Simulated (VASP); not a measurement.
# Sr2SeS (R-3m) in VASP: single point with r2SCAN

Aim: the single point of Sr2SeS with r2SCAN.

Everything below comes from runs of VASP 6.6.1. Logs are shortened: lines on timing, memory, paths and dates and some standing lists are left out, and cuts for length are marked.

## Step 1: The cell of the first run

Symmetry: R-3m, No. 166, trigonal system. The conventional cell has a = 4.399 Å, b = 4.399 Å, c = 21.569 Å, α = 90.00°, β = 90.00°, γ = 120.00°. S (site symmetry -3m) has 6 Sr at 3.08 Å within 4.1 Å. Se (site symmetry -3m) has 6 Sr at 3.15 Å within 4.1 Å. Within 4.1 Å of Sr (site symmetry 3m) lie 3 S at 3.08 Å and 3 Se at 3.15 Å.

## Step 2: Single point, r2SCAN (strain +1.0%)

Input file POSCAR:

```
Sr2SeS
1.0
    2.1993507812      1.2697957655      7.1896738513
   -2.1993507812      1.2697957655      7.1896738513
    0.0000000000     -2.5395915311      7.1896738513
S Se Sr
1 1 2
Direct
    1.0000000000      0.0000000000      0.0000000000
    0.5000000000      0.5000000000      0.5000000000
    0.2526838459      0.2526838459      0.2526838459
    0.7473161541      0.7473161541      0.7473161541
```

Input file INCAR.step1:

```
ALGO = Normal ; EDIFF = 1E-4
ENCUT = 520 ; GGA = PE
ISMEAR = 0 ; LASPH = T
LCHARG = F ; LREAL = F
LWAVE = T ; NBANDS = 24
NELM = 100 ; PREC = Accurate
SIGMA = 0.01
```

Input file INCAR.step2:

```
ALGO = Normal ; EDIFF = 1E-6
ENCUT = 520 ; ISIF = 2
ISMEAR = 0 ; ISTART = 1
LASPH = T ; LCHARG = T
LELF = T ; LMIXTAU = T
LREAL = F ; LVHAR = T
LWAVE = F ; METAGGA = R2SCAN
NBANDS = 24 ; NELM = 100
PREC = Accurate ; SIGMA = 0.01
```

Input file KPOINTS:

```
k-points
0
Gamma
  8 8 8
```

Potentials or basis: VASP PAW PBE potentials, release 64 (S, Se, Sr_sv).

The run is started by

```sh
$ cat potpaw_PBE.64/S/POTCAR potpaw_PBE.64/Se/POTCAR potpaw_PBE.64/Sr_sv/POTCAR > POTCAR
$ cp INCAR.step1 INCAR
$ mpirun -np 1 vasp_std > vasp.out
$ cp INCAR.step2 INCAR
$ mpirun -np 1 vasp_std > vasp.out
```

OUTCAR:

```text
EDIFF = 1E-6
   ENCUT = 520
   ISIF = 2
   ISMEAR = 0
   ISTART = 1
   LASPH = T
   LREAL = F
   METAGGA = R2SCAN
   NELM = 100
   PREC = Accurate

 ion  position               nearest neighbor table
   1  0.000  0.000  0.000-   4 3.08   3 3.08   4 3.08   4 3.08   3 3.08   3 3.08
   2  0.500  0.500  0.500-   3 3.15   4 3.15   3 3.15   3 3.15   4 3.15   4 3.15
   3  0.253  0.253  0.253-   1 3.08   1 3.08   1 3.08   2 3.15   2 3.15   2 3.15   4 4.31   4 4.31
                             4 4.31   4 4.50   4 4.50   4 4.50
   4  0.747  0.747  0.747-   1 3.08   1 3.08   1 3.08   2 3.15   2 3.15   2 3.15   3 4.31   3 4.31
                             3 4.31   3 4.50   3 4.50   3 4.50

  LATTYP: Found a trigonal (rhomboedric) cell.
 ALAT       =     7.6250203431
 COS(alpha) =     0.8336062590

  Lattice vectors:

 A1 = (   2.1993507812,   1.2697957655,   7.1896738513)
 A2 = (  -2.1993507812,   1.2697957655,   7.1896738513)
 A3 = (   0.0000000000,  -2.5395915311,   7.1896738513)

Analysis of symmetry for initial positions (statically):
=====================================================================
 Subroutine PRICEL returns:
 Original cell was already a primitive cell.

 Routine SETGRP: Setting up the symmetry group for a
 trigonal (rhombohedral) supercell.

 Subroutine GETGRP returns: Found 12 space group operations
 (whereof 12 operations were pure point group operations)
 out of a pool of 12 trial point group operations.

The static configuration has the point symmetry D_3d.

Analysis of symmetry for dynamics (positions and initial velocities):
=====================================================================
 Subroutine PRICEL returns:
 Original cell was already a primitive cell.

 Routine SETGRP: Setting up the symmetry group for a
 trigonal (rhombohedral) supercell.

 Subroutine GETGRP returns: Found 12 space group operations
 (whereof 12 operations were pure point group operations)
 out of a pool of 12 trial point group operations.

The dynamic configuration has the point symmetry D_3d.

 Subroutine INISYM returns: Found 12 space group operations
 (whereof 12 operations are pure point group operations),
 and found     1 'primitive' translations

----------------------------------------------------------------------------------------

                                     Primitive cell

  volume of cell :     120.4727

  direct lattice vectors                    reciprocal lattice vectors
     2.199350781  1.269795766  7.189673851     0.227339815  0.131254703  0.046362789
    -2.199350781  1.269795766  7.189673851    -0.227339815  0.131254703  0.046362789
     0.000000000 -2.539591531  7.189673851     0.000000000 -0.262509407  0.046362789

  length of vectors
     7.625020343  7.625020343  7.625020343     0.266572123  0.266572123  0.266572123

  position of ions in fractional coordinates (direct lattice)
     0.000000000  0.000000000  0.000000000
     0.500000000  0.500000000  0.500000000
     0.252683846  0.252683846  0.252683846
     0.747316154  0.747316154  0.747316154

  ion indices of the primitive-cell ions
   primitive index   ion index
                 1           1
                 2           2
                 3           3
                 4           4

----------------------------------------------------------------------------------------

 KPOINTS: k-points

Automatic generation of k-mesh.
 Grid dimensions read from file:
 generate k-points for:    8    8    8

 Generating k-lattice:

  Cartesian coordinates                     Fractional coordinates (reciprocal lattice)
     0.028417477  0.016406838  0.005795349     0.125000000  0.000000000 -0.000000000
    -0.028417477  0.016406838  0.005795349     0.000000000  0.125000000 -0.000000000
     0.000000000 -0.032813676  0.005795349     0.000000000  0.000000000  0.125000000

  Length of vectors
     0.033321515  0.033321515  0.033321515

  Shift w.r.t. Gamma in fractional coordinates (k-lattice)
     0.000000000  0.000000000  0.000000000

 Subroutine IBZKPT returns following result:
 ===========================================

 Found     65 irreducible k-points:

 Following reciprocal coordinates:
            Coordinates               Weight
  0.000000  0.000000  0.000000      1.000000
  0.125000  0.000000 -0.000000      6.000000
  0.250000  0.000000 -0.000000      6.000000
  0.375000  0.000000  0.000000      6.000000
  0.500000  0.000000 -0.000000      3.000000
  0.125000  0.125000 -0.000000      6.000000
[... 16 lines left out ...]
  0.250000  0.125000  0.125000      6.000000
  0.375000  0.125000  0.125000      6.000000
 [... further k-points ...]
   k-points           NKPTS =     65   k-points in BZ     NKDIM =     65   number of bands    NBANDS=     24
   number of dos      NEDOS =    301   number of ions     NIONS =      4
   total plane-waves  NPLWV = 216000
   dimension x,y,z NGX =    60 NGY =   60 NGZ =   60
   dimension x,y,z NGXF=   120 NGYF=  120 NGZF=  120
   ions per type =               1   1   2
   NGX,Y,Z   is equivalent  to a cutoff of  13.08, 13.08, 13.08 a.u.
   NGXF,Y,Z  is equivalent  to a cutoff of  26.16, 26.16, 26.16 a.u.
 SYSTEM =  unknown system
   PREC   = accura    normal or accurate (medium, high low for compatibility)
   ISTART =      1    job   : 0-new  1-cont  2-samecut
   ICHARG =      0    charge: 1-file 2-atom 10-const
   ISPIN  =      1    spin polarized calculation?
   LNONCOLLINEAR =      F non collinear calculations
   LSORBIT =      F    spin-orbit coupling
   LASPH  =      T    aspherical Exc in radial PAW
   ENCUT  =  520.0 eV  38.22 Ry    6.18 a.u.  14.18 14.18 14.18*2*pi/ulx,y,z
   NELM   =    100;   NELMIN=  2; NELMDL=  0     # of ELM steps
   EDIFF  = 0.1E-05   stopping-criterion for ELM
   LREAL  =      F    real-space projection
   EDIFFG = 0.1E-04   stopping-criterion for IOM
   NSW    =      0    number of steps for IOM
   IBRION =     -1    ionic relax: 0-MD 1-quasi-New 2-CG
   NFREE  =      0    steps in history (QN), initial steepest desc. (CG)
   ISIF   =      2    stress and relaxation
   ISYM   =      2    0-nonsym 1-usesym 2-fastsym
   POTIM  = 0.5000    time-step for ionic-motion
   TEBEG  =    0.0;   TEEND  =   0.0 temperature during run
   PSTRESS=    0.0 pullay stress
   NELECT =      32.0000    total number of electrons
   NUPDOWN=      -1.0000    fix difference up-down
   EMIN   =  10.00;   EMAX   =-10.00  energy-range for DOS
   EFERMI =   0.00;   METHOD = LEGACY
   ISMEAR =     0;   SIGMA  =   0.01  broadening in eV -4-tet -1-fermi 0-gaus
   EFERMI_NEDOS =   21; number of points for ismear=-14 and -15
   IALGO  =     38    algorithm
   IMIX   =      4    mixing-type and parameters
     AMIX     =   0.40;   BMIX     =  1.00
     AMIX_MAG =   1.60;   BMIX_MAG =  1.00
  volume/ion in A,a.u.               =      30.12       203.25
  Fermi-wavevector in a.u.,A,eV,Ry     =   1.052354  1.988661 15.067760  1.107449
  Thomas-Fermi vector in A             =   2.187433
   LORBIT       =      0    0 simple, 1 ext, 2 COOP (PROOUT), +10 PAW based schemes
   METAGGA = R2SCAN    functional components
   LHFCALC =     F    Hartree Fock is set to
   AEXX    =    0.0000 exact exchange contribution
   IVDW    =     0    specifies the selected vdW correction
   LEPSILON=     F    determine dielectric tensor
   LRPA    =     F    only Hartree local field effects (RPA)
 non-spin polarized calculation
 Gauss-broadening in eV      SIGMA  =   0.01
  energy-cutoff  :      520.00
  volume of cell :      120.47
 maximum number of plane-waves:      3261
 NGX is ok and might be reduce to    60
   NGX = 29   NGY = 29   NGZ = 29

 number of electron      31.9999999 magnetization

 Free energy of the ion-electron system (eV)
  ---------------------------------------------------
  ext. energy  EPLUGINS =         0.00000000
  ---------------------------------------------------
  free energy    TOTEN  =       -62.15152219 eV

  energy without entropy =      -62.15152219  energy(sigma->0) =      -62.15152219

 E-fermi :   1.3748     XC(G=0):  -9.0969

 val. band max:        1.3113739319   @ k =   0.0000   0.0000   0.0000
 cond. band min:       4.0714282523   @ k =   0.5000   0.5000  -0.0000
 fundamental gap:      2.7600543204
 Fermi energy:         1.3748408377

 k-point     1 :       0.0000    0.0000    0.0000
  band No.  band energies     occupation
      1     -33.7860      2.00000
      2     -33.7743      2.00000
      3     -15.3983      2.00000
      4     -15.1377      2.00000
      5     -15.1377      2.00000
      6     -15.1233      2.00000
[... 16 lines left out ...]
     23       6.8407      0.00000
     24       7.8720      0.00000

 k-point     2 :       0.1250    0.0000   -0.0000
  band No.  band energies     occupation
      1     -33.7845      2.00000
      2     -33.7736      2.00000
      3     -15.3769      2.00000
      4     -15.1601      2.00000
      5     -15.1567      2.00000
      6     -15.1424      2.00000
[... 16 lines left out ...]
     23       7.4493      0.00000
     24       7.5669      0.00000

 k-point     3 :       0.2500    0.0000   -0.0000
  band No.  band energies     occupation
      1     -33.7805      2.00000
      2     -33.7722      2.00000
      3     -15.3247      2.00000
      4     -15.2331      2.00000
      5     -15.2121      2.00000
      6     -15.1534      2.00000
[... 16 lines left out ...]
     23       7.5341      0.00000
     24       8.2110      0.00000
[... 514 lines left out ...]
 k-point    23 :       0.2500    0.1250    0.1250
  band No.  band energies     occupation
      1     -33.7838      2.00000
      2     -33.7743      2.00000
      3     -15.3638      2.00000
      4     -15.1656      2.00000
      5     -15.1600      2.00000
      6     -15.1390      2.00000
[... 16 lines left out ...]
     23       7.7535      0.00000
     24       7.8608      0.00000

 k-point    24 :       0.3750    0.1250    0.1250
  band No.  band energies     occupation
      1     -33.7798      2.00000
      2     -33.7730      2.00000
      3     -15.3212      2.00000
      4     -15.2286      2.00000
      5     -15.2103      2.00000
      6     -15.1514      2.00000
[... 16 lines left out ...]
     23       7.5112      0.00000
     24       7.8478      0.00000

 [... further k-points ...]

------------------------ aborting loop because EDIFF is reached ----------------------------------------

  FORCE on cell =-STRESS in cart. coord.  units (eV):
  Direction    XX          YY          ZZ          XY          YZ          ZX
  --------------------------------------------------------------------------------------
  -------------------------------------------------------------------------------------
  Total       -0.9862559     -0.9862559     -0.9844645      0.0000000      0.0000000      0.0000000
  in kB      -13.1163012    -13.1163012    -13.0924770      0.0000000      0.0000000      0.0000000
  external PRESSURE =     -13.1083598 kB  Pullay stress =       0.0000000 kB

 VOLUME and BASIS-vectors are now :
 -----------------------------------------------------------------------------
  energy-cutoff  :      520.00
  volume of cell :      120.47
      direct lattice vectors                 reciprocal lattice vectors
     2.199350781  1.269795766  7.189673851     0.227339815  0.131254703  0.046362789
    -2.199350781  1.269795766  7.189673851    -0.227339815  0.131254703  0.046362789
     0.000000000 -2.539591531  7.189673851     0.000000000 -0.262509407  0.046362789

 POSITION                                       TOTAL-FORCE (eV/Angst)
 -----------------------------------------------------------------------------------
      0.00000      0.00000      0.00000         0.000000     -0.000000     -0.000000
      0.00000     -0.00000     10.78451         0.000000     -0.000000     -0.000000
      0.00000     -0.00000      5.45014         0.000000     -0.000000      0.000685
      0.00000     -0.00000     16.11888         0.000000      0.000000     -0.000685
 -----------------------------------------------------------------------------------
    total drift:                               -0.000000     -0.000000      0.000000

  FREE ENERGIE OF THE ION-ELECTRON SYSTEM (eV)
  ---------------------------------------------------
  free  energy   TOTEN  =       -62.1515221926 eV

  energy  without entropy=      -62.1515221926  energy(sigma->0) =      -62.15152219
```

Run time: 65 min. Hardware: 1 thread of AMD EPYC 7R43 (Zen 3), shared host; peak memory 0.58 GiB.

What came out:

| Item | Value |
| --- | --- |
| Free energy | -62.1515 eV |
| Pressure | -1.3 GPa |
| Band gap on the k mesh | 2.76 eV (least direct gap 3.28 eV) |

Levels at points of the mesh, in eV from the valence-band top:
```csv
k point,band 14,band 15,band 16,band 17,band 18,band 19
"(0.00, 0.00, 0.00)",-0.08,0.00,0.00,3.73,4.63,4.63
"(0.50, 0.00, 0.00)",-1.07,-1.04,-0.64,4.03,4.22,6.46
"(0.50, 0.50, 0.00)",-1.08,-0.59,-0.52,2.76,5.39,6.19
"(0.50, 0.50, 0.50)",-0.88,-0.38,-0.38,4.55,4.56,5.40
```

Caveat: the cell differs from its parent crystal (strain +1.0%); the PAW data sets were made with another functional, which shifts forces and pressure a little. A k mesh can miss the band edges.
